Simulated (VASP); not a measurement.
Output of a VASP run:

**OSZICAR**
```
...
   3 F= 0.24401905E+01 E0= 0.24401905E+01  d E =-.371566E-01
       N       E                     dE             d eps       ncg     rms          rms(c)
DAV:   1     0.238510694696E+01   -0.55084E-01   -0.27673E+00   954   0.121E+01    0.158E+00
DAV:   2     0.241767571374E+01    0.32569E-01   -0.16299E-01  1117   0.353E+00    0.731E-01
DAV:   3     0.242568461719E+01    0.80089E-02   -0.22309E-02  1224   0.140E+00    0.452E-01
DAV:   4     0.242965061500E+01    0.39660E-02   -0.11245E-02  1114   0.939E-01    0.949E-02
DAV:   5     0.242864943647E+01   -0.10012E-02   -0.49918E-03   993   0.763E-01    0.519E-02
DAV:   6     0.242808249128E+01   -0.56695E-03   -0.12948E-03   980   0.381E-01    0.436E-02
DAV:   7     0.242801765474E+01   -0.64837E-04   -0.15757E-04  1175   0.118E-01    0.100E-02
DAV:   8     0.242799206027E+01   -0.25594E-04   -0.56695E-05  1073   0.901E-02    0.143E-02
DAV:   9     0.242798694075E+01   -0.51195E-05   -0.21398E-05  1167   0.523E-02    0.776E-03
DAV:  10     0.242798382012E+01   -0.31206E-05   -0.54432E-06  1075   0.275E-02    0.451E-03
DAV:  11     0.242798307910E+01   -0.74102E-06   -0.77609E-07  1196   0.754E-03    0.728E-04
DAV:  12     0.242798309326E+01    0.14159E-07   -0.16166E-07   970   0.365E-03
   4 F= 0.24279831E+01 E0= 0.24279831E+01  d E =-.122075E-01
       N       E                     dE             d eps       ncg     rms          rms(c)
DAV:   1     0.236771068752E+01   -0.60272E-01   -0.35932E+00   955   0.139E+01    0.181E+00
DAV:   2     0.241024544260E+01    0.42535E-01   -0.21490E-01  1131   0.399E+00    0.832E-01
DAV:   3     0.242072929364E+01    0.10484E-01   -0.28730E-02  1214   0.155E+00    0.516E-01
DAV:   4     0.242598742281E+01    0.52581E-02   -0.14663E-02  1132   0.107E+00    0.108E-01
DAV:   5     0.242468025127E+01   -0.13072E-02   -0.62194E-03  1014   0.845E-01    0.582E-02
DAV:   6     0.242399504144E+01   -0.68521E-03   -0.17046E-03   993   0.434E-01    0.491E-02
DAV:   7     0.242390917212E+01   -0.85869E-04   -0.22415E-04  1174   0.148E-01    0.116E-02
DAV:   8     0.242387474243E+01   -0.34430E-04   -0.75080E-05  1078   0.103E-01    0.150E-02
DAV:   9     0.242386625033E+01   -0.84921E-05   -0.27704E-05  1206   0.585E-02    0.829E-03
DAV:  10     0.242386243997E+01   -0.38104E-05   -0.71223E-06  1064   0.317E-02    0.470E-03
DAV:  11     0.242386146008E+01   -0.97989E-06   -0.10392E-06  1229   0.893E-03    0.602E-04
DAV:  12     0.242386142901E+01   -0.31072E-07   -0.18380E-07   963   0.400E-03
   5 F= 0.24238614E+01 E0= 0.24238614E+01  d E =-.163291E-01
       N       E                     dE             d eps       ncg     rms          rms(c)
DAV:   1     0.242309367144E+01   -0.76779E-03   -0.44419E-02   955   0.154E+00    0.191E-01
DAV:   2     0.242362860395E+01    0.53493E-03   -0.26863E-03  1141   0.518E-01    0.926E-02
DAV:   3     0.242376280188E+01    0.13420E-03   -0.38262E-04  1233   0.205E-01    0.553E-02
DAV:   4     0.242382119605E+01    0.58394E-04   -0.18522E-04  1199   0.120E-01    0.131E-02
DAV:   5     0.242380733797E+01   -0.13858E-04   -0.79801E-05   993   0.983E-02    0.739E-03
DAV:   6     0.242379683566E+01   -0.10502E-04   -0.21606E-05   992   0.490E-02    0.592E-03
DAV:   7     0.242379579302E+01   -0.10426E-05   -0.29078E-06  1160   0.143E-02    0.145E-03
DAV:   8     0.242379523777E+01   -0.55525E-06   -0.54048E-07  1171   0.910E-03    0.191E-03
DAV:   9     0.242379522746E+01   -0.10313E-07   -0.48718E-07  1104   0.814E-03
   6 F= 0.24237952E+01 E0= 0.24237952E+01  d E =-.163953E-01
```

### OUTCAR
```
------------------------ aborting loop because EDIFF is reached ----------------------------------------
  FORCE on cell =-STRESS in cart. coord.  units (eV):
  Direction    XX          YY          ZZ          XY          YZ          ZX
  --------------------------------------------------------------------------------------
  Total       -0.0719028     -0.0719028     -0.0711920      0.0000000     -0.0000000      0.0000000
  in kB       -1.4485854     -1.4485855     -1.4342656      0.0000000     -0.0000000      0.0000000
  external PRESSURE =      -1.4438122 kB  Pullay stress =       0.0000000 kB
  volume of cell :       79.53
      direct lattice vectors                 reciprocal lattice vectors
     1.831724447 -3.172640004  0.000000000     0.272966821 -0.157597458 -0.000000000
     1.831724447  3.172640004 -0.000000000     0.272966821  0.157597458 -0.000000000
     0.000000000  0.000000000  6.842283523     0.000000000  0.000000000  0.146150038
 POSITION                                       TOTAL-FORCE (eV/Angst)
 -----------------------------------------------------------------------------------
      0.00000      0.00000     -0.00000         0.000000      0.000000      0.000000
      1.83172      1.05755      1.48210        -0.000000      0.000000      0.003100
      1.83172     -1.05755      5.36019         0.000000     -0.000000     -0.003100
 -----------------------------------------------------------------------------------
    total drift:                               -0.000000      0.000000      0.000000
  FREE ENERGIE OF THE ION-ELECTRON SYSTEM (eV)
  ---------------------------------------------------
  free  energy   TOTEN  =         2.4237952275 eV

  energy  without entropy=        2.4237952275  energy(sigma->0) =        2.42379523

 reached required accuracy - stopping structural energy minimisation
```
(Selected blocks of OUTCAR.)

### POSCAR
```
SnS2
1
    1.8676731595    -3.2349050885     0.0000000000
    1.8676731595     3.2349050885     0.0000000000
    0.0000000000     0.0000000000     6.5814196441
Sn S
1 2
Direct
  0.0000000000   0.0000000000   0.0000000000
  0.3333330000   0.6666670000   0.2296124306
  0.6666670000   0.3333330000   0.7703875694
```

Problem. Reconstruct the remaining input files.

Solution. One answer among several that fit: the input of the run itself, revTPSS meta-GGA, plane waves, VASP's PBE PAW potentials (set 64).

INCAR:
```
! general
SYSTEM   =  SnS2
PREC     =  Accurate
ENCUT    =  520
LREAL    =  .FALSE.
LASPH    =  .TRUE.

! electronic loop
EDIFF    =  1E-7
NELM     =  100
ALGO     =  Normal
LMAXMIX  =  4
LMIXTAU  =  .TRUE.

! smearing
ISMEAR   =  0
SIGMA    =  0.05

! functional
METAGGA  =  RTPSS

! ions
IBRION   =  2
NSW      =  30
ISIF     =  4
EDIFFG   =  -0.01

! output
LWAVE    =  .FALSE.
LCHARG   =  .FALSE.
```

KPOINTS:
```
Automatic
0
Gamma
  7 7 4
```

POTCAR, in this order: Sn_d S (PBE.64 set). Program: vasp_std.

Without a dispersion term in the relaxation, distances and binding between the weakly bound layers, chains or molecules are unreliable, and so is what depends on them.

The compound is SnS2 in the 1T layered structure. This cell is one point of a volume scan, at 1.06 of the reference volume. Symmetry was kept, so distortions that lower it aren't found.
